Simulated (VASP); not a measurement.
# TaTlS2 (P1) in VASP: single point with PBEsol

Aim: the single point of TaTlS2 with PBEsol.

Program: VASP 6.6.1. These are calculated values, not measurements. Logs are shortened: lines on timing, memory, paths and dates and some standing lists are left out, and cuts for length are marked.

## 1. Starting point

The typed cell holds 8 atoms: a = 6.225 Å, b = 6.343 Å, c = 6.340 Å, α = 103.93°, β = 119.40°, γ = 60.55°.

The cell was built by a generator and needn't be a form met in nature.

## 2. Single point, PBEsol

The input, INCAR:

```
  PREC = Accurate
  ENCUT = 520
  EDIFF = 1E-6
  ISMEAR = -1
  SIGMA = 0.1
  LREAL = F
  LASPH = T
  NELM = 100
  ALGO = Fast
  ISIF = 2
  LWAVE = F
  LCHARG = F
  GGA = PS
  NBANDS = 46
```

The input, KPOINTS:

```
regular mesh
0
Gamma
  4 3 3
```

The input, POSCAR:

```
TaTlS2
1.0
    0.0024776300     -0.0023965400      6.2247721000
    3.9083974500     -3.9053742500      3.1154448000
    3.9060629800      3.9055174000     -3.1123355000
Tl Ta S
2 2 4
Direct
    0.2559200000      0.9962720000      0.0069630000
    0.7491340000      0.0006860000      0.9936180000
    0.7572990000      0.4959160000      0.5014310000
    0.2532660000      0.5001530000      0.4979400000
    0.6618080000      0.4998020000      0.8251840000
    0.1541140000      0.1812960000      0.5023210000
    0.3431270000      0.4978240000      0.1819930000
    0.8582760000      0.8079900000      0.5080320000
```

Potentials or basis: VASP PAW PBE potentials, release 64 (Tl_d, Ta_pv, S).

On the command line:

```sh
cat potpaw_PBE.64/Tl_d/POTCAR potpaw_PBE.64/Ta_pv/POTCAR potpaw_PBE.64/S/POTCAR > POTCAR
mpirun -np 1 vasp_std > vasp.out
```

OUTCAR:

```text
PREC = Accurate
   ENCUT = 520
   EDIFF = 1E-6
   ISMEAR = -1
   LREAL = F
   LASPH = T
   NELM = 100
   ISIF = 2
   GGA = PS

 ion  position               nearest neighbor table
   1  0.256  0.996  0.007-   2 3.10   2 3.13   5 3.30   7 3.31   8 3.31   7 3.32   6 3.33   6 3.33
                             5 3.34   8 3.36
   2  0.749  0.001  0.994-   1 3.10   1 3.13   5 3.29   8 3.30   6 3.31   5 3.32   7 3.33   6 3.34
                             7 3.34   8 3.39
   3  0.757  0.496  0.501-   6 2.29   8 2.34   7 2.37   5 2.39   4 3.11   4 3.11
   4  0.253  0.500  0.498-   8 2.29   7 2.32   5 2.36   6 2.40   3 3.11   3 3.11
   5  0.662  0.500  0.825-   4 2.36   3 2.39   2 3.29   1 3.30   2 3.32   1 3.34
   6  0.154  0.181  0.502-   3 2.29   4 2.40   2 3.31   1 3.33   1 3.33   2 3.34
   7  0.343  0.498  0.182-   4 2.32   3 2.37   1 3.31   1 3.32   2 3.33   2 3.34
   8  0.858  0.808  0.508-   4 2.29   3 2.34   2 3.30   1 3.31   1 3.36   2 3.39

  LATTYP: Found a triclinic cell.
 ALAT       =     6.3369835808
 B/A-ratio  =     1.7432423031
 C/A-ratio  =     1.0004937543
 COS(alpha) =     0.0001216650
 COS(beta)  =     0.2412038146
 COS(gamma) =     0.8710772251

  Lattice vectors:

 A1 = (  -3.9059198200,   3.9029777100,   3.1093273000)
 A2 = (  -7.8143172700,   7.8083519600,  -0.0061175000)
 A3 = (  -3.9060629800,  -3.9055174000,   3.1123355000)

Analysis of symmetry for initial positions (statically):
=====================================================================
 Subroutine PRICEL returns:
 Original cell was already a primitive cell.

 Routine SETGRP: Setting up the symmetry group for a
 triclinic supercell.

 Subroutine GETGRP returns: Found  1 space group operations
 (whereof  1 operations were pure point group operations)
 out of a pool of  2 trial point group operations.

The static configuration has the point symmetry C_1 .

Analysis of symmetry for dynamics (positions and initial velocities):
=====================================================================
 Subroutine PRICEL returns:
 Original cell was already a primitive cell.

 Routine SETGRP: Setting up the symmetry group for a
 triclinic supercell.

 Subroutine GETGRP returns: Found  1 space group operations
 (whereof  1 operations were pure point group operations)
 out of a pool of  2 trial point group operations.

The dynamic configuration has the point symmetry C_1 .

 Subroutine INISYM returns: Found  1 space group operations
 (whereof  1 operations are pure point group operations),
 and found     1 'primitive' translations

----------------------------------------------------------------------------------------

                                     Primitive cell

  volume of cell :     189.9152

  direct lattice vectors                    reciprocal lattice vectors
     0.002477630 -0.002396540  6.224772100    -0.000066287  0.128127559  0.160697807
     3.908397450 -3.905374250  3.115444800     0.127970274 -0.128068035 -0.000100242
     3.906062980  3.905517400 -3.112335500     0.127965543  0.128063303 -0.000001629

  length of vectors
     6.224773054  6.342989434  6.340112493     0.205524843  0.181046465  0.181039746

  position of ions in fractional coordinates (direct lattice)
     0.255920000  0.996272000  0.006963000
     0.749134000  0.000686000  0.993618000
     0.757299000  0.495916000  0.501431000
     0.253266000  0.500153000  0.497940000
     0.661808000  0.499802000  0.825184000
     0.154114000  0.181296000  0.502321000
     0.343127000  0.497824000  0.181993000
     0.858276000  0.807990000  0.508032000

  ion indices of the primitive-cell ions
   primitive index   ion index
                 1           1
                 2           2
                 3           3
                 4           4
                 5           5
                 6           6
                 7           7
                 8           8

----------------------------------------------------------------------------------------

 KPOINTS: regular mesh

Automatic generation of k-mesh.
 Grid dimensions read from file:
 generate k-points for:    4    3    3

 Generating k-lattice:

  Cartesian coordinates                     Fractional coordinates (reciprocal lattice)
    -0.000016572  0.032031890  0.040174452     0.250000000  0.000000000  0.000000000
     0.042656758 -0.042689345 -0.000033414     0.000000000  0.333333333  0.000000000
     0.042655181  0.042687768 -0.000000543    -0.000000000 -0.000000000  0.333333333

  Length of vectors
     0.051381211  0.060348822  0.060346582

  Shift w.r.t. Gamma in fractional coordinates (k-lattice)
     0.000000000  0.000000000  0.000000000

 Subroutine IBZKPT returns following result:
 ===========================================

 Found     19 irreducible k-points:

 Following reciprocal coordinates:
            Coordinates               Weight
  0.000000  0.000000  0.000000      1.000000
  0.250000  0.000000  0.000000      2.000000
  0.500000  0.000000  0.000000      1.000000
  0.000000  0.333333 -0.000000      2.000000
  0.250000  0.333333 -0.000000      2.000000
  0.500000  0.333333  0.000000      2.000000
[... 11 lines left out ...]
  0.500000 -0.333333  0.333333      2.000000
 -0.250000 -0.333333  0.333333      2.000000
   k-points           NKPTS =     19   k-points in BZ     NKDIM =     19   number of bands    NBANDS=     46
   number of dos      NEDOS =    301   number of ions     NIONS =      8
   total plane-waves  NPLWV = 110592
   dimension x,y,z NGX =    48 NGY =   48 NGZ =   48
   dimension x,y,z NGXF=    96 NGYF=   96 NGZF=   96
   ions per type =               2   2   4
   NGX,Y,Z   is equivalent  to a cutoff of  12.82, 12.58, 12.59 a.u.
   NGXF,Y,Z  is equivalent  to a cutoff of  25.64, 25.16, 25.17 a.u.
 SYSTEM =  unknown system
   PREC   = accura    normal or accurate (medium, high low for compatibility)
   ISTART =      0    job   : 0-new  1-cont  2-samecut
   ICHARG =      2    charge: 1-file 2-atom 10-const
   ISPIN  =      1    spin polarized calculation?
   LNONCOLLINEAR =      F non collinear calculations
   LSORBIT =      F    spin-orbit coupling
   LASPH  =      T    aspherical Exc in radial PAW
   ENCUT  =  520.0 eV  38.22 Ry    6.18 a.u.  11.57 11.79 11.79*2*pi/ulx,y,z
   NELM   =    100;   NELMIN=  2; NELMDL= -5     # of ELM steps
   EDIFF  = 0.1E-05   stopping-criterion for ELM
   LREAL  =      F    real-space projection
   EDIFFG = 0.1E-04   stopping-criterion for IOM
   NSW    =      0    number of steps for IOM
   IBRION =     -1    ionic relax: 0-MD 1-quasi-New 2-CG
   NFREE  =      0    steps in history (QN), initial steepest desc. (CG)
   ISIF   =      2    stress and relaxation
   ISYM   =      2    0-nonsym 1-usesym 2-fastsym
   POTIM  = 0.5000    time-step for ionic-motion
   TEBEG  =    0.0;   TEEND  =   0.0 temperature during run
   PSTRESS=    0.0 pullay stress
   NELECT =      72.0000    total number of electrons
   NUPDOWN=      -1.0000    fix difference up-down
   EMIN   =  10.00;   EMAX   =-10.00  energy-range for DOS
   EFERMI =   0.00;   METHOD = LEGACY
   ISMEAR =    -1;   SIGMA  =   0.10  broadening in eV -4-tet -1-fermi 0-gaus
   EFERMI_NEDOS =   21; number of points for ismear=-14 and -15
   IALGO  =     68    algorithm
   IMIX   =      4    mixing-type and parameters
     AMIX     =   0.40;   BMIX     =  1.00
     AMIX_MAG =   1.60;   BMIX_MAG =  1.00
  volume/ion in A,a.u.               =      23.74       160.20
  Fermi-wavevector in a.u.,A,eV,Ry     =   1.184857  2.239054 19.101016  1.403885
  Thomas-Fermi vector in A             =   2.321062
   LORBIT       =      0    0 simple, 1 ext, 2 COOP (PROOUT), +10 PAW based schemes
   GGA     = PS    functional components
   LHFCALC =     F    Hartree Fock is set to
   AEXX    =    0.0000 exact exchange contribution
   IVDW    =     0    specifies the selected vdW correction
   LEPSILON=     F    determine dielectric tensor
   LRPA    =     F    only Hartree local field effects (RPA)
 non-spin polarized calculation
 RMM-DIIS sequential band-by-band and
  energy-cutoff  :      520.00
  volume of cell :      189.92
 maximum number of plane-waves:      5132
 NGX is ok and might be reduce to    48
   NGX = 23   NGY = 23   NGZ = 23

 number of electron      72.0000001 magnetization

 Free energy of the ion-electron system (eV)
  ---------------------------------------------------
  ext. energy  EPLUGINS =         0.00000000
  ---------------------------------------------------
  free energy    TOTEN  =       -51.87487081 eV

  energy without entropy =      -51.67466884  energy(sigma->0) =      -51.77476983

 E-fermi :   5.2937     XC(G=0): -10.0854

 val. band max:        5.2692197263   @ k =  -0.2500  -0.3333   0.3333
 cond. band min:       5.3035733032   @ k =  -0.2500   0.3333  -0.0000
 fundamental gap:      0.0343535769
 Fermi energy:         5.2937411456

 k-point     1 :       0.0000    0.0000    0.0000
  band No.  band energies     occupation
      1     -29.9180      2.00000
      2     -29.6959      2.00000
      3     -29.6730      2.00000
      4     -29.6311      2.00000
      5     -29.6139      2.00000
      6     -29.4797      2.00000
[... 38 lines left out ...]
     45       8.7151      0.00000
     46       8.8118      0.00000

 k-point     2 :       0.2500    0.0000    0.0000
  band No.  band energies     occupation
      1     -29.8564      2.00000
      2     -29.6896      2.00000
      3     -29.6663      2.00000
      4     -29.6374      2.00000
      5     -29.6212      2.00000
      6     -29.5452      2.00000
[... 38 lines left out ...]
     45       8.4218      0.00000
     46       8.6337      0.00000

 k-point     3 :       0.5000    0.0000    0.0000
  band No.  band energies     occupation
      1     -29.7105      2.00000
      2     -29.7042      2.00000
      3     -29.6756      2.00000
      4     -29.6568      2.00000
      5     -29.6432      2.00000
      6     -29.6306      2.00000
[... 773 lines left out ...]
     45       9.0920      0.00000
     46       9.2916      0.00000

 k-point    19 :      -0.2500   -0.3333    0.3333
  band No.  band energies     occupation
      1     -29.8564      2.00000
      2     -29.6897      2.00000
      3     -29.6664      2.00000
      4     -29.6374      2.00000
      5     -29.6211      2.00000
      6     -29.5452      2.00000
[... 38 lines left out ...]
     45       8.3187      0.00000
     46       8.5605      0.00000

------------------------ aborting loop because EDIFF is reached ----------------------------------------

  FORCE on cell =-STRESS in cart. coord.  units (eV):
  Direction    XX          YY          ZZ          XY          YZ          ZX
  --------------------------------------------------------------------------------------
  -------------------------------------------------------------------------------------
  Total        1.0048085      0.8966908      1.9283836     -1.3117060      1.3899130     -1.6841041
  in kB        8.4768441      7.5647338     16.2683818    -11.0659177     11.7256932    -14.2075711
  external PRESSURE =      10.7699866 kB  Pullay stress =       0.0000000 kB

 VOLUME and BASIS-vectors are now :
 -----------------------------------------------------------------------------
  energy-cutoff  :      520.00
  volume of cell :      189.92
      direct lattice vectors                 reciprocal lattice vectors
     0.002477630 -0.002396540  6.224772100    -0.000066287  0.128127559  0.160697807
     3.908397450 -3.905374250  3.115444800     0.127970274 -0.128068035 -0.000100242
     3.906062980  3.905517400 -3.112335500     0.127965543  0.128063303 -0.000001629

 POSITION                                       TOTAL-FORCE (eV/Angst)
 -----------------------------------------------------------------------------------
      3.92166     -3.86423      4.67520         0.037318      0.027686      0.062364
      3.88567      3.87612      1.57285        -0.005272     -0.004055     -0.050915
      3.89873      0.01980      4.69839         0.536611     -0.156575     -0.891768
      3.90041     -0.00918      1.58497        -0.347833      1.083687      0.130117
      5.17829      1.26927      3.10846        -0.221570     -0.210496      0.137528
      2.67106      1.25343     -0.03925        -0.470271      0.386870      0.719634
      2.65742     -1.23423      3.12041        -0.251717     -0.277753      0.305557
      5.14448     -1.17343      6.27865         0.722734     -0.849363     -0.412517
 -----------------------------------------------------------------------------------
    total drift:                               -0.000099     -0.000185     -0.000268

  FREE ENERGIE OF THE ION-ELECTRON SYSTEM (eV)
  ---------------------------------------------------
  free  energy   TOTEN  =       -51.8748708096 eV

  energy  without entropy=      -51.6746688446  energy(sigma->0) =      -51.77476983
```

Wall time 2.9 min (1 thread of Intel Xeon Platinum 8488C (Sapphire Rapids), shared host); peak memory 0.41 GiB.

What came out:

```
Free energy            : -51.8749 eV
Pressure               : 1.1 GPa
Largest force          : 1.189 eV/Å
Band gap on the k mesh : none (metal or under the smearing width)
```

Forces on the atoms (eV/Å):
```
Tl   0.037  0.028  0.062
Tl  -0.005 -0.004 -0.051
Ta   0.537 -0.157 -0.892
Ta  -0.348  1.084  0.130
S   -0.222 -0.210  0.138
S   -0.470  0.387  0.720
S   -0.252 -0.278  0.306
S    0.723 -0.849 -0.413
```

Caveat: the k mesh is coarse (spacing up to 0.38 Å⁻¹), so the values aren't converged; the PAW data sets were made with another functional, which shifts forces and pressure a little. The run has no spin-orbit coupling, so splittings on Ta, Tl are missing.
